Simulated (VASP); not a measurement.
All values below come from LDA (Ceperley-Alder, Perdew-Zunger), VASP's LDA PAW potentials (set 64) (plane waves; VASP).

VASP input:

File POSCAR:
```
ZnO
1.0
  1.5313795142  -2.6524275228   0.0000000000
  1.5313795142   2.6524275228   0.0000000000
  0.0000000000   0.0000000000   4.9500071685
Zn O
2 2
Cart
  1.5313795142  -0.8841442759   2.4839188635
  1.5313795142   0.8841442759   0.0089152792
  1.5313795142  -0.8841442759   4.3569910434
  1.5313795142   0.8841442759   1.8819874592
```

### KPOINTS
```
K-points
0
Gamma
  9 9 5
0 0 0
```

### INCAR
```
SYSTEM = ZnO
PREC = Accurate; ENCUT = 620; LREAL = F
LASPH = T
EDIFF = 1E-6; NELM = 100; ALGO = Normal
LMAXMIX = 4
ISMEAR = 0; SIGMA = 0.05
IBRION = 2; NSW = 40; ISIF = 4
EDIFFG = -0.005
LWAVE = F; LCHARG = F
```

POTCAR, in this order: Zn O (LDA.64 set). Program: vasp_std.

The run wrote:

File OSZICAR:
```
       N       E                     dE             d eps       ncg     rms          rms(c)
DAV:   1     0.312165825336E+03    0.31217E+03   -0.21227E+04  1608   0.283E+03
DAV:   2     0.742717608837E+01   -0.30474E+03   -0.29332E+03  1680   0.495E+02
DAV:   3    -0.233815984316E+02   -0.30809E+02   -0.30599E+02  1854   0.166E+02
DAV:   4    -0.239618395633E+02   -0.58024E+00   -0.57963E+00  1752   0.233E+01
DAV:   5    -0.239662278476E+02   -0.43883E-02   -0.43881E-02  1872   0.198E+00    0.203E+01
DAV:   6    -0.206646466875E+02    0.33016E+01   -0.10432E+01  2686   0.695E+01    0.133E+01
DAV:   7    -0.208020296662E+02   -0.13738E+00   -0.26029E+00  1584   0.186E+01    0.721E+00
DAV:   8    -0.207881268725E+02    0.13903E-01   -0.64059E-01  2284   0.788E+00    0.163E+00
DAV:   9    -0.207409620724E+02    0.47165E-01   -0.14569E-01  2562   0.734E+00    0.270E-01
DAV:  10    -0.207436754809E+02   -0.27134E-02   -0.38703E-02  1614   0.155E+00    0.139E-01
DAV:  11    -0.207433980781E+02    0.27740E-03   -0.13910E-03  2420   0.678E-01    0.274E-02
DAV:  12    -0.207434166250E+02   -0.18547E-04   -0.16213E-04  2174   0.303E-01    0.171E-02
DAV:  13    -0.207434148586E+02    0.17665E-05   -0.11661E-05  2012   0.786E-02    0.709E-03
DAV:  14    -0.207434146948E+02    0.16375E-06   -0.29885E-06  1250   0.206E-02
   1 F= -.20743415E+02 E0= -.20743415E+02  d E =-.207434E+02
       N       E                     dE             d eps       ncg     rms          rms(c)
DAV:   1    -0.207434566727E+02   -0.41814E-04   -0.39990E-03  1584   0.514E-01    0.347E-02
DAV:   2    -0.207434446402E+02    0.12032E-04   -0.76701E-05  1884   0.128E-01    0.215E-02
DAV:   3    -0.207434349249E+02    0.97153E-05   -0.80363E-06  2042   0.467E-02    0.367E-03
DAV:   4    -0.207434349668E+02   -0.41845E-07   -0.23419E-06  1072   0.153E-02
   2 F= -.20743435E+02 E0= -.20743435E+02  d E =-.202719E-04
       N       E                     dE             d eps       ncg     rms          rms(c)
DAV:   1    -0.207436791214E+02   -0.24420E-03   -0.35958E-02  1584   0.154E+00    0.104E-01
DAV:   2    -0.207435694969E+02    0.10962E-03   -0.68409E-04  1866   0.380E-01    0.647E-02
DAV:   3    -0.207434822030E+02    0.87294E-04   -0.77970E-05  2284   0.139E-01    0.104E-02
DAV:   4    -0.207434824353E+02   -0.23228E-06   -0.16814E-05  1668   0.420E-02    0.411E-03
DAV:   5    -0.207434824253E+02    0.99863E-08   -0.70697E-07   864   0.940E-03
   3 F= -.20743482E+02 E0= -.20743482E+02  d E =-.677305E-04
       N       E                     dE             d eps       ncg     rms          rms(c)
DAV:   1    -0.207442952822E+02   -0.81285E-03   -0.14389E-01  1584   0.308E+00    0.208E-01
DAV:   2    -0.207438601926E+02    0.43509E-03   -0.27451E-03  1866   0.759E-01    0.129E-01
DAV:   3    -0.207435134102E+02    0.34678E-03   -0.30894E-04  2290   0.277E-01    0.210E-02
DAV:   4    -0.207435140761E+02   -0.66589E-06   -0.66735E-05  1680   0.843E-02    0.819E-03
DAV:   5    -0.207435140774E+02   -0.13488E-08   -0.32384E-06  1552   0.190E-02
   4 F= -.20743514E+02 E0= -.20743514E+02  d E =-.993826E-04
       N       E                     dE             d eps       ncg     rms          rms(c)
DAV:   1    -0.207435275053E+02   -0.13429E-04   -0.41601E-04  1584   0.171E-01    0.177E-02
DAV:   2    -0.207435229257E+02    0.45797E-05   -0.99432E-06  1896   0.556E-02    0.106E-02
DAV:   3    -0.207435202118E+02    0.27138E-05   -0.28100E-06  1448   0.310E-02    0.112E-03
DAV:   4    -0.207435203280E+02   -0.11617E-06   -0.12627E-06   798   0.117E-02
   5 F= -.20743520E+02 E0= -.20743520E+02  d E =-.625054E-05
       N       E                     dE             d eps       ncg     rms          rms(c)
DAV:   1    -0.207435985923E+02   -0.78381E-04   -0.36877E-03  1584   0.510E-01    0.528E-02
DAV:   2    -0.207435582218E+02    0.40371E-04   -0.93517E-05  1902   0.169E-01    0.318E-02
DAV:   3    -0.207435345508E+02    0.23671E-04   -0.29912E-05  2200   0.904E-02    0.335E-03
DAV:   4    -0.207435350579E+02   -0.50702E-06   -0.59470E-06  1662   0.248E-02
   6 F= -.20743535E+02 E0= -.20743535E+02  d E =-.209804E-04
       N       E                     dE             d eps       ncg     rms          rms(c)
DAV:   1    -0.207438026724E+02   -0.26812E-03   -0.14736E-02  1584   0.102E+00    0.106E-01
DAV:   2    -0.207436394785E+02    0.16319E-03   -0.37294E-04  1902   0.337E-01    0.638E-02
DAV:   3    -0.207435443212E+02    0.95157E-04   -0.12133E-04  2200   0.181E-01    0.672E-03
DAV:   4    -0.207435463702E+02   -0.20490E-05   -0.24054E-05  1662   0.498E-02    0.429E-03
DAV:   5    -0.207435462320E+02    0.13818E-06   -0.36559E-07   924   0.712E-03
   7 F= -.20743546E+02 E0= -.20743546E+02  d E =-.321546E-04
```

### OUTCAR
```
------------------------ aborting loop because EDIFF is reached ----------------------------------------
  FORCE on cell =-STRESS in cart. coord.  units (eV):
  Direction    XX          YY          ZZ          XY          YZ          ZX
  --------------------------------------------------------------------------------------
  Total        6.7959474      6.7959544      6.8078000      0.0000000      0.0000000      0.0000000
  in kB      270.7686676    270.7689463    271.2409081      0.0000000      0.0000000      0.0000000
  external PRESSURE =     270.9261740 kB  Pullay stress =       0.0000000 kB
  volume of cell :       40.21
      direct lattice vectors                 reciprocal lattice vectors
     1.528407803 -2.647281332  0.000000000     0.327137822 -0.188873012  0.000000000
     1.528407803  2.647281332  0.000000000     0.327137822  0.188873012  0.000000000
    -0.000000000  0.000000000  4.969272850    -0.000000000  0.000000000  0.201236686
  FREE ENERGIE OF THE ION-ELECTRON SYSTEM (eV)
  ---------------------------------------------------
  free  energy   TOTEN  =       -20.7435462320 eV

  energy  without entropy=      -20.7435462320  energy(sigma->0) =      -20.74354623

 reached required accuracy - stopping structural energy minimisation
```
(Selected blocks of OUTCAR.)

CONTCAR:
```
ZnO
   1.00000000000000
     1.5284078029800743   -2.6472813317208339    0.0000000000000000
     1.5284078029800743    2.6472813317208339    0.0000000000000000
    -0.0000000000000000    0.0000000000000000    4.9692728496451188
  Zn              O
     2     2
Direct
     0.6666669999999968    0.3333330000000032    0.5028143333888786
     0.3333330000000032    0.6666669999999968    0.0028143333888786
     0.6666669999999968    0.3333330000000032    0.8791856666111193
     0.3333330000000032    0.6666669999999968    0.3791856666111192
```

The compound is ZnO in the wurtzite structure. This cell is one point of a volume scan, at 0.88 of the reference volume. Symmetry was kept, so distortions that lower it aren't found.
